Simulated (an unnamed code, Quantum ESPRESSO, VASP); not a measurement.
## One structure in several programs: MgNi3C (Pm-3m, 5 atoms in the cell)

Self-consistent single point, at a second geometry (lattice scaled by 0.98). First geometry:

```xyz
5
Lattice="3.7019 0.0000 0.0000 0.0000 3.7019 0.0000 0.0000 0.0000 3.7019" Properties=species:S:1:pos:R:3 pbc="T T T"
Mg     0.0000     0.0000     0.0000
Ni     0.0000     1.8509     1.8509
Ni     1.8509     0.0000     1.8509
Ni     1.8509     1.8509     0.0000
C      1.8509     1.8509     1.8509
```
Moments meant for the start (each program seeds them in its own way; μB, in the order of the atoms Mg Ni Ni Ni C): 0.0 2.0 2.0 2.0 0.0.

Shared settings, as the unnamed code writes them: kpoints.mp_grid.grid = 9 9 9; scf.occupations.method = gaussian; scf.occupations.width = 0.2 eV. Potentials and cutoffs stand in the table.

| code | model | ΔF from the first geometry (meV/atom) | pressure (GPa) | cutoff |
|---|---|---|---|---|
| VASP | LDA (PZ), VASP's LDA PAW potentials (set 64) | 48.3 | 20.65 | 400 eV |
| unnamed code | LDA (PW92), PAW files made with PBE | 48.8 | 21.34 | default |
| Quantum ESPRESSO | LDA (PZ), GBRV 1.5 ultrasoft (LDA) pseudopotentials | 51.0 | 22.00 | 50 Ry |

For VASP (by 0.6 GPa) the energy change implies a higher mean pressure, against the two pressures, than for the other programs: a sign of finite-basis (Pulay) stress.

On the unnamed code's run: the starting moments vanished: the run ended non-magnetic, which need not be the lowest state. The program warned that a starting moment was not kept.

The spread over the programs that give each value: ΔF from the first geometry within 2.7 meV/atom; pressure within 1.35 GPa.

The unnamed code's pressure is given at a fixed set of plane waves, as the other plane-wave codes print theirs; with its correction for the finite basis it is 21.53 GPa. The same LDA comes in different parametrisations, which differ slightly.

VASP's run is marked for a possible Pulay error in its stress at this cutoff; no cutoff test was made.

The starting cell comes from a database of computed structures (which also holds hypothetical and non-ambient phases and stackings), without a prior relaxation at this level. Its lattice was rescaled by a random factor within 2.5 % of one. For this run, on top of that: lattice scaled by 0.98.

Left out of this page: GPAW, Elk, FLEUR and SIESTA (not drawn, or without a comparable value).

Keys are those of the unnamed code.
